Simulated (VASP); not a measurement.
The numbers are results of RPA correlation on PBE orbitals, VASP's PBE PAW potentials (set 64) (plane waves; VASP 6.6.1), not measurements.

Input for VASP

**INCAR**
```
# general
SYSTEM =Ge
PREC   =Normal
ENCUT  =500
LREAL  =F
LASPH  =T   # aspherical one-centre terms
NBANDS =1245

# electronic loop
ALGO   =ACFDT

# smearing
ISMEAR =0   # Gaussian
SIGMA  =0.01   # width (eV)

# functional
GGA    =PE   # PBE

# output
LWAVE  =F
LCHARG =F

# other
NOMEGA =12
ENCUTGW=300
```

**KPOINTS**
```
Automatic mesh
0
Gamma
4 4 4
0 0 0
```

### POSCAR
```
Ge
1
    0.0000000000     2.9025130000     2.9025130000
    2.9025130000     0.0000000000     2.9025130000
    2.9025130000     2.9025130000     0.0000000000
Ge
2
Direct
  0.0000000000   0.0000000000   0.0000000000
  0.2500000000   0.2500000000   0.2500000000
```

POTCAR, in this order: Ge_d_GW (PBE.64 set). Program: vasp_std. Read from the step before: WAVECAR, WAVEDER.

Output

OSZICAR:
```
energies w=
    0.000    0.012    0.000    0.042    0.000    0.089    0.000    0.177
    0.000    0.355    0.000    0.734    0.000    1.586    0.000    3.622
    0.000    8.878    0.000   23.905    0.000   73.635    0.000  286.560
NQ=   1    0.0000    0.0000    0.0000,
 performed      13207000 updates of chi_q(r,r)
NQ=   2    0.2500    0.0000    0.0000,
 performed      26414000 updates of chi_q(r,r)
NQ=   3    0.5000    0.0000    0.0000,
 performed      39621000 updates of chi_q(r,r)
NQ=   4    0.2500    0.2500    0.0000,
 performed      52828000 updates of chi_q(r,r)
NQ=   5    0.5000    0.2500    0.0000,
 performed      66035000 updates of chi_q(r,r)
NQ=   6   -0.2500    0.2500    0.0000,
 performed      79242000 updates of chi_q(r,r)
NQ=   7    0.5000    0.5000    0.0000,
 performed      92449000 updates of chi_q(r,r)
NQ=   8   -0.2500    0.5000    0.2500,
 performed     105657000 updates of chi_q(r,r)
```

**OUTCAR**
```


      cutoff energy     smooth cutoff   RPA   correlation   Hartree contr. to MP2
---------------------------------------------------------------------------------
            300.000           240.000      -20.5047470725      -48.0609565213
            285.714           228.571      -20.4019610909      -47.9057911928
            272.109           217.687      -20.2853242249      -47.7284975943
            259.151           207.321      -20.1539917064      -47.5278804560
            246.811           197.449      -20.0079587809      -47.3041916961
            235.058           188.046      -19.8463827780      -47.0564200527
            223.865           179.092      -19.6705177160      -46.7869351325
            213.204           170.564      -19.4785541543      -46.4934361216
  linear regression
  converged value                          -22.0607733642      -50.4416860983
```
(Selected blocks of OUTCAR.)

The mesh is coarse, so the correlation energy is not converged in k-points. The frequency grid (NOMEGA = 12) also ends below the largest excitation energy, which can add an error; a run with more frequencies would show how large it is. The "converged value" is extrapolated in the response cutoff only.

The compound is Ge in the diamond structure. This cell is one point of a volume scan, at 1.08 of the reference volume. Real Ge is a semiconductor, but PBE gives it no gap at this expanded volume, so the RPA energy rests on zero-gap orbitals and is harder to converge in k-points and frequencies. The k-mesh is coarse (spacing up to 0.47 per Å, 2π included), so the numbers may not be converged in it.
